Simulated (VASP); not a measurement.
Computed with PBE GGA, VASP's PBE PAW potentials (set 64) (plane waves; VASP 6.6.1).

VASP input:

### INCAR
```
ALGO = Normal
LREAL = .FALSE.
NELM = 100
LASPH = .TRUE.   # aspherical one-centre terms
SYSTEM = Te2Pt
ISIF = 2   # forces and stress, cell fixed
SIGMA = 0.1   # width (eV)
EDIFF = 1E-6   # SCF stop (eV)
PREC = Accurate
GGA = PE
ENCUT = 300
LCHARG = .FALSE.
ISMEAR = 0   # Gaussian
LWAVE = .FALSE.
LMAXMIX = 6   # l cut-off of mixed one-centre charges
```

**KPOINTS**
```
kpoints
0
Gamma
  5 5 4
```

File POSCAR:
```
Te2Pt
1
    3.9453820000     0.0000000000     0.0000000000
   -1.9726910000     3.4168010000     0.0000000000
    0.0000000000     0.0000000000     5.1164820000
Te Pt
2 1
Direct
  0.3333330000   0.6666670000   0.2540000000
  0.6666670000   0.3333330000   0.7460000000
  0.0000000000   0.0000000000   0.0000000000
```

POTCAR, in this order: Te Pt (PBE.64 set). Program: vasp_std.

What will the output report for the number of irreducible k-points (NKPTS), largest plane-wave count, number of space-group operations, FFT grid (NGX, NGY, NGZ)?

```
Quantity                                       Value
--------------------------------------  ------------
number of irreducible k-points (NKPTS)            17
largest plane-wave count                         855
number of space-group operations                  12
FFT grid (NGX, NGY, NGZ)                24 × 24 × 30
```

The structure comes from a measured Te2Pt entry of the Crystallography Open Database, whose conditions weren't checked. Its lattice was scaled by 0.98 for this run, which makes the volume 5.9 % smaller than the entry's.
